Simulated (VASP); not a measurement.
Here is a VASP 6.6.1 calculation.

INCAR

```
PREC = Normal
ENCUT = 520
EDIFF = 1E-4
ISMEAR = 0
SIGMA = 0.15
LREAL = Auto
LASPH = T
NELM = 60
ALGO = Fast
ISIF = 3
LWAVE = F
LCHARG = F
GGA = PE
IBRION = 2
NSW = 24
EDIFFG = -0.08
```

Contents of KPOINTS:

```
Automatic mesh
0
Gamma
  3 3 3
```

The input POSCAR:

```
CdTeO3
1.0
    2.9000000000      1.6743157800      5.4000000000
   -2.9000000000      1.6743157800      5.4000000000
    0.0000000000     -3.3486315600      5.4000000000
Cd Te O
2 2 6
Direct
    0.5000000000      0.5000000000      0.5000000000
    0.0000000000      0.0000000000      0.0000000000
    0.7150000000      0.7150000000      0.7150000000
    0.2150000000      0.2150000000      0.2150000000
    0.3880000000      0.1410000000      0.7790000000
    0.1410000000      0.7790000000      0.3880000000
    0.7790000000      0.3880000000      0.1410000000
    0.6410000000      0.8880000000      0.2790000000
    0.8880000000      0.2790000000      0.6410000000
    0.2790000000      0.6410000000      0.8880000000
```

Potentials or basis: VASP PAW PBE potentials, release 64 (Cd, Te, O).

Run with:

```sh
$ cat potpaw_PBE.64/Cd/POTCAR potpaw_PBE.64/Te/POTCAR potpaw_PBE.64/O/POTCAR > POTCAR
$ mpirun -np 1 vasp_std > vasp.out
```

What does it give for the relaxed cell?

a = 6.442 Å, b = 6.442 Å, c = 6.442 Å, α = 52.28°, β = 52.28°, γ = 52.28°.

Estimate the band gap on the k mesh.

1.21 eV, direct.

What does it give for the space group after relaxing (to 0.05 Å)?

R3c (No. 161).

Stress tensor (GPa, compression positive):
```
0.15 0.00 0.00
0.00 0.15 0.00
0.00 0.00 0.65
```

Caveat: the k mesh is coarse (spacing up to 0.44 Å⁻¹), so the values aren't converged; spin-orbit coupling is left out, which moves the levels of the heavy elements; an odd mesh through Γ misses points on the zone boundary, where band edges often lie. As with any semilocal functional, this PBE gap is likely too small.

The PBE cell relaxation behind this (10 atoms in its input) took 6.5 min of wall time on one MPI rank of Intel Xeon Platinum 8259CL (Skylake/Cascade Lake). The host was shared with other jobs, which can slow a run.
